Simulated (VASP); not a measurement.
# From one sheet to two: 1T-CdCl2 monolayer, part 3 of 6

What are the lattice, gap and band positions of 1T-CdCl2 monolayer, and what does a second sheet change?

VASP 6.6.1, plane waves and PAW; the level of theory is named at each step.

So far, gap on the k-mesh (eV): step 2 (relaxing the monolayer) 3.89; step 3 (a second relaxation) 3.89.

### Step 4. Vacuum level and density of states

Level of this step: optB86b-vdW; plane waves and PAW (Cd, Cl) (VASP).

A static run writes the electrostatic potential without exchange and correlation (LVHAR), which is flat in the vacuum and gives the level to count from. The dipole correction cancels the field that unlike faces would set up across the vacuum.

Contents of INCAR:

```
SYSTEM = CdCl2
PREC = Normal
ENCUT = 360
EDIFF = 1E-06
NELM = 120
ISMEAR = 0
SIGMA = 0.03
LREAL = .FALSE.
ALGO = Fast
GGA = MK
AGGAC = 0
LUSE_VDW = .TRUE.
PARAM1 = 0.1234
PARAM2 = 1
LASPH = .TRUE.
NBANDS = 19
LORBIT = 11
LWAVE = .FALSE.
LCHARG = .TRUE.
IDIPOL = 3
LDIPOL = .TRUE.
DIPOL = 0.5 0.5 0.5
LVHAR = .TRUE.
LVACPOTAV = .TRUE.
NEDOS = 1500
LELF = .TRUE.
```

Contents of POSCAR:

```
CdCl2
1.0
    3.8153880003      0.0000000000      0.0000000000
   -1.9076940002      3.3042229336      0.0000000000
    0.0000000000      0.0000000000     22.0000000000
Cd Cl
1 2
Direct
    0.0000000000      0.0000000000      0.5000000000
    0.3333333333      0.6666666667      0.4329108647
    0.6666666667      0.3333333333      0.5670891353
```

Contents of KPOINTS:

```
Automatic mesh
0
Gamma
9 9 1
0 0 0
```

Contents of KPOINTS_OPT:

```
Line mode
14
Line-mode
Reciprocal
  0.00000000   0.00000000   0.00000000 GAMMA
  0.50000000   0.00000000   0.00000000 M

  0.50000000   0.00000000   0.00000000 M
  0.33333333   0.33333333   0.00000000 K

  0.33333333   0.33333333   0.00000000 K
  0.00000000   0.00000000   0.00000000 GAMMA
```

The projector-augmented-wave data sets are Cd and Cl (PBE family, release 64).

Run with:

```console
$ mpirun -np 4 vasp_std
```

What it wrote:

```text
[banner, memory and clock lines left out]
running    4 mpi-ranks, on    1 nodes
 distrk:  each k-point on    4 cores,    1 groups
 distr:  one band on    1 cores,    4 groups

 POSCAR found type information on POSCAR CdCl
 POSCAR found :  2 types and       3 ions
 [... a notice as in an earlier step ...]

 [... a notice as in an earlier step ...]

 LDA part: xc-table for (Slater+PW92), standard interpolation
|                                                                             |
|           W    W    AA    RRRRR   N    N  II  N    N   GGGG   !!!           |
|           W    W   A  A   R    R  NN   N  II  NN   N  G    G  !!!           |
|           W    W  A    A  R    R  N N  N  II  N N  N  G       !!!           |
|           W WW W  AAAAAA  RRRRR   N  N N  II  N  N N  G  GGG   !            |
|           WW  WW  A    A  R   R   N   NN  II  N   NN  G    G                |
|           W    W  A    A  R    R  N    N  II  N    N   GGGG   !!!           |
|                                                                             |
|     The number of bands has been changed from the values supplied in        |
|     The orbitals not found in the WAVECAR file will be initialized with     |
|     random numbers, which is usually adequate. For correlated               |
|     calculations, however, you should redo the groundstate calculation.     |
|     I found NBANDS = 19. Now, NBANDS = 20.                                  |
|                                                                             |

 POSCAR, INCAR and KPOINTS ok, starting setup
 FFT: planning ... GRIDC
 FFT: planning ... GRID_SOFT
 FFT: planning ... GRID
 WAVECAR not read
 entering main loop
       N       E                     dE             d eps       ncg     rms          rms(c)
DAV:   1     0.197591984616E+03    0.19759E+03   -0.79603E+03   488   0.725E+02
DAV:   2     0.201063126727E+02   -0.17749E+03   -0.17032E+03   664   0.202E+02
DAV:   3    -0.123014732864E+01   -0.21336E+02   -0.21258E+02   564   0.771E+01
DAV:   4    -0.164799446567E+01   -0.41785E+00   -0.41760E+00   608   0.118E+01
DAV:   5    -0.165438328297E+01   -0.63888E-02   -0.63884E-02   644   0.145E+00    0.772E+00
RMM:   6    -0.105560566994E+01    0.59878E+00   -0.10577E+00   511   0.522E+00    0.666E+00
RMM:   7    -0.101871643956E+01    0.36889E-01   -0.42368E-01   580   0.300E+00    0.228E+00
RMM:   8    -0.101004516494E+01    0.86713E-02   -0.37839E-02   598   0.119E+00    0.745E-01
RMM:   9    -0.101147462777E+01   -0.14295E-02   -0.83405E-03   596   0.601E-01    0.197E-01
RMM:  10    -0.101180786167E+01   -0.33323E-03   -0.11259E-03   617   0.226E-01    0.944E-02
RMM:  11    -0.101320696854E+01   -0.13991E-02   -0.12784E-03   610   0.226E-01    0.746E-02
RMM:  12    -0.101325360240E+01   -0.46634E-04   -0.26012E-04   610   0.956E-02    0.241E-02
RMM:  13    -0.101362329918E+01   -0.36970E-03   -0.20628E-04   625   0.705E-02    0.148E-02
RMM:  14    -0.101411839708E+01   -0.49510E-03   -0.32619E-04   643   0.627E-02    0.103E-02
RMM:  15    -0.101429929328E+01   -0.18090E-03   -0.16593E-04   615   0.389E-02    0.939E-03
RMM:  16    -0.101435357697E+01   -0.54284E-04   -0.43628E-05   571   0.233E-02    0.334E-03
RMM:  17    -0.101438149000E+01   -0.27913E-04   -0.71376E-06   529   0.125E-02    0.407E-03
RMM:  18    -0.101442085551E+01   -0.39366E-04   -0.60558E-06   539   0.173E-02    0.264E-03
RMM:  19    -0.101442711612E+01   -0.62606E-05   -0.14898E-06   498   0.725E-03    0.588E-04
RMM:  20    -0.101443182157E+01   -0.47054E-05   -0.40581E-07   476   0.440E-03    0.685E-04
RMM:  21    -0.101443207062E+01   -0.24905E-06   -0.10415E-07   408   0.215E-03
|                                                                             |
|           W    W    AA    RRRRR   N    N  II  N    N   GGGG   !!!           |
|           W    W   A  A   R    R  NN   N  II  NN   N  G    G  !!!           |
|           W    W  A    A  R    R  N N  N  II  N N  N  G       !!!           |
|           W WW W  AAAAAA  RRRRR   N  N N  II  N  N N  G  GGG   !            |
|           WW  WW  A    A  R   R   N   NN  II  N   NN  G    G                |
|           W    W  A    A  R    R  N    N  II  N    N   GGGG   !!!           |
|                                                                             |
|     Did not find any points to average over, which means that no vacuum     |
|     field-free region was found. Please increase the size of  your cell     |
|     in the dimension of the dipole correction to obtain accurate            |
|     workfunction values.                                                    |
|                                                                             |

   1 F= -.10144321E+01 E0= -.10144321E+01  d E =-.326123E-11
 Start KPOINTS_OPT (optional k-point list driver)
k-point batch [1-12\42]
       N       E                     dE             ncg
DAV:   1    -0.111823207683E+04   -0.40801E+04      496
DAV:   2    -0.314888406502E+04   -0.20307E+04      680
DAV:   3    -0.340391228681E+04   -0.25503E+03      560
DAV:   4    -0.340876423688E+04   -0.48520E+01      588
DAV:   5    -0.340885445339E+04   -0.90217E-01      640
DAV:   6    -0.340885589979E+04   -0.14464E-02      600
DAV:   7    -0.340885595147E+04   -0.51677E-04      668
DAV:   8    -0.340885595349E+04   -0.20206E-05      588
DAV:   9    -0.340885595356E+04   -0.71117E-07      380
[...]
k-point batch [37-42\42]
       N       E                     dE             ncg
DAV:   1     0.268607116619E+04   -0.10130E+04      256
DAV:   2     0.174240207714E+04   -0.94367E+03      348
DAV:   3     0.161680819821E+04   -0.12559E+03      276
DAV:   4     0.161447865910E+04   -0.23295E+01      276
DAV:   5     0.161442716502E+04   -0.51494E-01      312
DAV:   6     0.161442627711E+04   -0.88791E-03      284
DAV:   7     0.161442625153E+04   -0.25578E-04      320
DAV:   8     0.161442625053E+04   -0.10014E-05      280
DAV:   9     0.161442625049E+04   -0.35686E-07      180
```

Run time: 47 s. Hardware: 4 MPI ranks of AMD EPYC 7R43, shared host; peak memory 0.87 GiB; 3 min of CPU time.

OUTCAR, selected parts (step 4):

```text
  LATTYP: Found a hexagonal cell.
 ALAT       =     3.8153880003
 C/A-ratio  =     5.7661239167

The static configuration has the point symmetry D_3d.

 Found     12 irreducible k-points:

   k-points           NKPTS =     12   k-points in BZ     NKDIM =     12   number of bands    NBANDS=     20

   NELECT =      26.0000    total number of electrons

 E-fermi :  -5.8902

 k-point     1 :       0.0000    0.0000    0.0000
  band No.  band energies     occupation
    ...
      9      -6.7624      2.00000
     10      -6.5491      2.00000
     11      -6.5491      2.00000
     12      -6.0199      2.00000
     13      -6.0199      2.00000
     14      -2.1329      0.00000
     15       0.2094      0.00000
     16       1.2158      0.00000
     17       1.2419      0.00000
     18       1.8681      0.00000
    ...

 k-point     2 :       0.1111    0.0000    0.0000
  band No.  band energies     occupation
    ...
      9      -6.8490      2.00000
     10      -6.7021      2.00000
     11      -6.6404      2.00000
     12      -6.2884      2.00000
     13      -6.0401      2.00000
     14      -1.8118      0.00000
     15       0.5985      0.00000
     16       1.3144      0.00000
     17       1.4236      0.00000
     18       1.9894      0.00000
    ...

Total vdW correction in eV:      5.4742802

  Total        0.0169290      0.0169290     -0.1939827     -0.0000000      0.0000000      0.0000000
  in kB        0.0977938      0.0977938     -1.1205800     -0.0000000      0.0000000      0.0000000
  external PRESSURE =      -0.3083308 kB  Pullay stress =       0.0000000 kB

  energy-cutoff  :      360.00
  volume of cell :      277.35
      direct lattice vectors                 reciprocal lattice vectors
     3.815388000  0.000000000  0.000000000     0.262096542  0.151321509  0.000000000
    -1.907694000  3.304222934  0.000000000     0.000000000  0.302643018  0.000000000
     0.000000000  0.000000000 22.000000000     0.000000000  0.000000000  0.045454545

 POSITION                                       TOTAL-FORCE (eV/Angst)
 -----------------------------------------------------------------------------------
      0.00000      0.00000     11.00000         0.000000      0.000000      0.000000
     -0.00000      2.20282      9.52404         0.000000      0.000000      0.013430
      1.90769      1.10141     12.47596        -0.000000     -0.000000     -0.013430
 -----------------------------------------------------------------------------------
    total drift:                               -0.000000     -0.000000      0.000000

  FREE ENERGIE OF THE ION-ELECTRON SYSTEM (eV)
  ---------------------------------------------------
  free  energy   TOTEN  =        -1.0144320706 eV

  energy  without entropy=       -1.0144320706  energy(sigma->0) =       -1.01443207

Total vdW correction in eV:      5.4742754

 vacuum level on the upper side and lower side of the slab         2.047         2.047

[... 6 parts as in an earlier step ...]

[... 6 further parts left out ...]
```

This step gave:

| Quantity | Value |
| --- | --- |
| electronic cycles | 21 |
| Fermi energy | -5.890 eV |
| least gap on mesh and path | 3.887 eV |
| least direct gap on mesh and path | 3.887 eV |
| vacuum levels | 2.047, 2.047 eV |
| ionisation potentials of the upper and lower face | 8.067, 8.067 eV |
| electron affinities of the upper and lower face | 4.180, 4.180 eV |

Electronic bands along the path, in eV, zero at the valence-band top; v1 is the highest filled band, c1 the lowest empty one:

```csv
point,v4,v3,v2,v1,c1,c2,c3,c4
Γ,-0.53,-0.53,0.00,0.00,3.89,6.23,7.24,7.26
0.46 of the way,-0.89,-0.88,-0.48,-0.06,4.79,7.08,7.71,8.06
M,-1.35,-1.31,-0.23,-0.10,4.71,7.00,9.24,9.25
0.46 of the way,-1.64,-1.37,-0.32,-0.23,4.98,7.54,9.00,9.51
K,-2.01,-1.75,-0.35,-0.35,5.24,8.39,8.40,9.82
0.54 of the way,-1.40,-0.77,-0.31,-0.30,4.96,7.54,7.63,8.41
Γ,-0.53,-0.53,0.00,0.00,3.89,6.23,7.24,7.26
```

Of the projections kept (Cd, Cl), the largest for each band there; the rest of the weight can lie on other orbitals:

```csv
point,v4,v3,v2,v1,c1,c2,c3,c4
Γ,Cl 0.97,Cl 0.97,Cl 0.88,Cl 0.88,Cl 0.52,Cd 0.59,Cl 0.69,Cd 0.58
M,Cl 0.94,Cl 0.95,Cl 0.89,Cl 0.88,Cd 0.64,Cd 0.52,Cd 0.80,Cd 0.80
K,Cl 0.85,Cl 0.92,Cl 0.89,Cl 0.89,Cd 0.58,Cd 0.51,Cd 0.51,Cl 0.53
Γ,Cl 0.97,Cl 0.97,Cl 0.88,Cl 0.88,Cl 0.52,Cd 0.59,Cl 0.69,Cd 0.58
```

Zero at the Fermi level. The planar average of the electrostatic potential by height:

```csv
height (Å),planar average of the electrostatic potential (eV)
0,7.94
1,7.94
2,7.94
3,7.94
4,7.94
5,7.94
6,7.94
7,7.93
8,7.71
9,1.01
10,-2.78
11,-0.446
12,-2.78
13,1.01
14,7.71
15,7.93
16,7.94
17,7.94
18,7.94
19,7.94
20,7.94
21,7.94
```

Density of states in the PAW spheres, an atom over height of the layer and energy from the Fermi level.

Ten even steps from '0' (0.00 states/eV) to '9' (2.73 states/eV), each cell a mean:
```
000
000
101
929
616
303
202
505
505
202
101
101
101
111
212
222
000
000
000
000
000
000
```
Columns: height of the layer (Å) from 9.5 to 12.5; rows upwards: energy from the Fermi level (eV) from -4.9 to 0.5.

ELF in the ca plane at fractional y = 0.000, with atoms of Cd within 0.2 Å of it. It is the smooth field of the valence electrons, not physical close to the nuclei.

Ten even steps from '0' (0.00) to '9' (0.76), each cell a mean:
```
00000000000000000000122000221000000000000000
00000000000000000011112222211110000000000000
00000000000000001245531222134543122000000000
00000000000000112578873111378875200100000000
00000000000001013689996201599996421100000000
00000000000000013589985111489986311000000000
00000000000002112467652111246763100000000000
00000000000000000123212222212221000000000000
00000000000000000000113101311000000000000000
00000000000000000000122000221000000000000000
```
Columns run along c (16.0 Å, from fractional 0.10 to 0.83 of the cell), rows up along a (3.8 Å). Atoms in or near the plane, at fractional coordinates: Cd at (0.50, 0.00).

Valence density in the ca plane at fractional y = 0.000, with atoms of Cd within 0.2 Å of it. It is the smooth field of the valence electrons, not physical close to the nuclei.

Ten steps, logarithmic in the rise over the least value, from '0' (0.00 × 1e0 e/Å³) to '9' (8.89 × 1e0 e/Å³), each cell a mean:
```
00000000000000000000136898631000000000000000
00000000000000000000124676421000000000000000
00000000000000000011222333222110000000000000
00000000000000000012222111222210000000000000
00000000000000000123332111233221000000000000
00000000000000000112322111223211000000000000
00000000000000000012222222222210000000000000
00000000000000000001123454321100000000000000
00000000000000000000125787521000000000000000
00000000000000000000136999631000000000000000
```
Columns run along c (16.0 Å, from fractional 0.10 to 0.83 of the cell), rows up along a (3.8 Å). Atoms in or near the plane, at fractional coordinates: Cd at (0.50, 0.00).

The map of layer states is cut here 0.5 eV above the Fermi level, so it leaves out the states above that, and it starts at -5 eV, leaving out a taller peak below that would set the scale.

The vacuum level lies 8.07 eV above the highest filled level at the upper face; both faces agree, as the slab has next to no dipole.

The program found no field-free point at its default tolerance, but its printed level agrees with the flat part of the planar average.

### Step 5. The slab in a field, field -0.1

A field across the slab, with the atoms held, gives the electronic response: the dipole changes linearly with the field, and the energy has a linear term from the slab's own dipole and a quadratic one from its polarisability.

Edit INCAR of step 4 so:

```diff
@@ -18,3 +18,4 @@
 LWAVE = .FALSE.
-LCHARG = .TRUE.
+LCHARG = .FALSE.
+KPAR = 4
 IDIPOL = 3
@@ -22,5 +23,2 @@
 DIPOL = 0.5 0.5 0.5
-LVHAR = .TRUE.
-LVACPOTAV = .TRUE.
-NEDOS = 1500
-LELF = .TRUE.
+EFIELD = -0.1
```

POSCAR is that of step 4.

KPOINTS is that of step 4.

Run with:

```console
$ mpirun -np 4 vasp_std
```

What it wrote:

```text
[... set-up lines as in an earlier step ...]
 entering main loop
       N       E                     dE             d eps       ncg     rms          rms(c)
DAV:   1     0.203485624401E+03    0.20349E+03   -0.79122E+03   472   0.756E+02
DAV:   2     0.235730924753E+02   -0.17991E+03   -0.17384E+03   606   0.211E+02
DAV:   3    -0.110457090528E+01   -0.24678E+02   -0.24584E+02   521   0.846E+01
DAV:   4    -0.165344095200E+01   -0.54887E+00   -0.54859E+00   580   0.139E+01
DAV:   5    -0.165920106585E+01   -0.57601E-02   -0.57588E-02   600   0.151E+00    0.772E+00
RMM:   6    -0.105683055361E+01    0.60237E+00   -0.11475E+00   491   0.561E+00    0.667E+00
RMM:   7    -0.102109537816E+01    0.35735E-01   -0.49896E-01   557   0.329E+00    0.226E+00
RMM:   8    -0.101134351275E+01    0.97519E-02   -0.43592E-02   569   0.131E+00    0.784E-01
RMM:   9    -0.101290927768E+01   -0.15658E-02   -0.10626E-02   580   0.684E-01    0.216E-01
RMM:  10    -0.101322427708E+01   -0.31500E-03   -0.13270E-03   584   0.260E-01    0.104E-01
RMM:  11    -0.101465650687E+01   -0.14322E-02   -0.14667E-03   567   0.261E-01    0.920E-02
RMM:  12    -0.101469847220E+01   -0.41965E-04   -0.29523E-04   584   0.112E-01    0.312E-02
RMM:  13    -0.101502101572E+01   -0.32254E-03   -0.21773E-04   578   0.765E-02    0.158E-02
RMM:  14    -0.101546960962E+01   -0.44859E-03   -0.25449E-04   598   0.602E-02    0.811E-03
RMM:  15    -0.101571759314E+01   -0.24798E-03   -0.22403E-04   594   0.483E-02    0.134E-02
RMM:  16    -0.101578498653E+01   -0.67393E-04   -0.54354E-05   551   0.312E-02    0.566E-03
RMM:  17    -0.101578851447E+01   -0.35279E-05   -0.92628E-06   492   0.134E-02    0.470E-03
RMM:  18    -0.101582175236E+01   -0.33238E-04   -0.46607E-06   494   0.138E-02    0.417E-03
RMM:  19    -0.101584432009E+01   -0.22568E-04   -0.38233E-06   485   0.137E-02    0.180E-03
RMM:  20    -0.101584611188E+01   -0.17918E-05   -0.49495E-07   419   0.367E-03    0.154E-03
RMM:  21    -0.101585267802E+01   -0.65661E-05   -0.45011E-07   429   0.556E-03    0.322E-04
RMM:  22    -0.101585299748E+01   -0.31946E-06   -0.58799E-08   326   0.173E-03
   1 F= -.10158530E+01 E0= -.10158530E+01  d E =-.820522E-11
```

It took 88 s on 4 MPI ranks; peak memory 1.5 GiB.

Parts of OUTCAR (step 5):

```text
   NELECT =      26.0000    total number of electrons

 dipolmoment           0.000000      0.000000     -0.028363 electrons x Angstroem

 E-fermi :  -5.8925

 k-point     1 :       0.0000    0.0000    0.0000
  band No.  band energies     occupation
    ...
      9      -6.7624      2.00000
     10      -6.5508      2.00000
     11      -6.5507      2.00000
     12      -6.0189      2.00000
     13      -6.0189      2.00000
     14      -2.1340      0.00000
     15       0.2026      0.00000
     16       0.9334      0.00000
     17       1.4850      0.00000
     18       1.7040      0.00000
    ...

Total vdW correction in eV:      5.4742546

  Total        0.0168049      0.0168049     -0.1964316     -0.0000000      0.0000000      0.0000000
  in kB        0.0970771      0.0970771     -1.1347263     -0.0000000      0.0000000      0.0000000
  external PRESSURE =      -0.3135240 kB  Pullay stress =       0.0000000 kB

 POSITION                                       TOTAL-FORCE (eV/Angst)
 -----------------------------------------------------------------------------------
      0.00000      0.00000     11.00000        -0.000000      0.000000      0.050981
     -0.00000      2.20282      9.52404         0.000000      0.000000     -0.012538
      1.90769      1.10141     12.47596         0.000000      0.000000     -0.038443
 -----------------------------------------------------------------------------------
    total drift:                               -0.000000     -0.000000     -0.000111

  FREE ENERGIE OF THE ION-ELECTRON SYSTEM (eV)
  ---------------------------------------------------
  free  energy   TOTEN  =        -1.0158529975 eV

  energy  without entropy=       -1.0158529975  energy(sigma->0) =       -1.01585300

Total vdW correction in eV:      5.4742560

 vacuum level on the upper side and lower side of the slab         2.606         0.942

[... 8 parts as in an earlier step ...]

[... 9 further parts left out ...]
```

Numbers from this step:

```
electronic cycles              : 22
free energy (TOTEN)            : -1.016 eV
Fermi energy                   : -5.893 eV
dipole moment                  : 0, 0, -0.02836 e·Å
gap on the k-mesh              : 3.885 eV
least direct gap on the k-mesh : 3.885 eV
```

Force by atom:

```csv
atom,x (eV/Å),y (eV/Å),z (eV/Å),size
Cd1,0.0000,0.0000,0.0510,0.0510
Cl2,0.0000,0.0000,-0.0125,0.0125
Cl3,0.0000,0.0000,-0.0384,0.0384
```

VASP counts the dipole in electrons times Å, so a positive number points the physical dipole along −c. A positive EFIELD is likewise a physical field along −c.

Energy at zero smearing: -1.01585 eV.

(Part 3 of 6 ends here.)

[Lines on the potential files, build, host, timing and source positions are cut from VASP's logs without a mark.]

[Logs are printed without paths, hosts, clocks, repeated set-up lines and the standing remarks that a program may print on its own settings, such as how far it seeks lower states.]

[Hosts, paths, dates, database ids (printed as entryN), source tags and the programs' standing remarks are cut or masked in the printed files.]

[Runs that stopped without an error message from VASP are left out.]

[In band tables of VASP the shares of atoms and orbitals are scaled to a sum of 1 inside the atoms' spheres.]
